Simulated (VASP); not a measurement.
OSZICAR of a VASP run on TlBr (CsCl type):

OSZICAR:
```
       N       E                     dE             d eps       ncg     rms          rms(c)
DAV:   1     0.100760344600E+03    0.10076E+03   -0.10093E+04   576   0.126E+03
DAV:   2    -0.235308589328E+01   -0.10311E+03   -0.10031E+03   722   0.251E+02
DAV:   3    -0.619963225432E+01   -0.38465E+01   -0.38409E+01   602   0.443E+01
DAV:   4    -0.622149737724E+01   -0.21865E-01   -0.21864E-01   650   0.405E+00
DAV:   5    -0.622170680185E+01   -0.20942E-03   -0.20942E-03   626   0.387E-01    0.345E+00
DAV:   6    -0.604468577893E+01    0.17702E+00   -0.32195E-01   614   0.350E+00    0.202E+00
DAV:   7    -0.602765381364E+01    0.17032E-01   -0.10383E-01   590   0.172E+00    0.961E-01
DAV:   8    -0.602732456198E+01    0.32925E-03   -0.12617E-02   602   0.870E-01    0.146E-01
DAV:   9    -0.602711391271E+01    0.21065E-03   -0.10152E-03   650   0.224E-01    0.534E-02
DAV:  10    -0.602716722986E+01   -0.53317E-04   -0.17680E-04   596   0.807E-02    0.164E-02
DAV:  11    -0.602716055897E+01    0.66709E-05   -0.33132E-05   596   0.434E-02    0.476E-03
DAV:  12    -0.602716093377E+01   -0.37480E-06   -0.23694E-06   608   0.116E-02    0.154E-03
DAV:  13    -0.602716092588E+01    0.78921E-08   -0.10290E-07   424   0.256E-03
   1 F= -.60271609E+01 E0= -.60271609E+01  d E =-.181333E-11
```

Which electronic solver shows in the log?

It is blocked Davidson (ALGO = Normal, or the opening steps of other solvers). The INCAR had ALGO = Normal.

Can the final energy be trusted as converged?

The calculation finished and met its thresholds. It stopped with EDIFF = 1E-7, NELM = 100 (PBEsol GGA, plane waves, VASP's PBE PAW potentials (set 64)).

The compound is TlBr in the CsCl type structure. This cell is one point of a volume scan, at 0.97 of the reference volume.
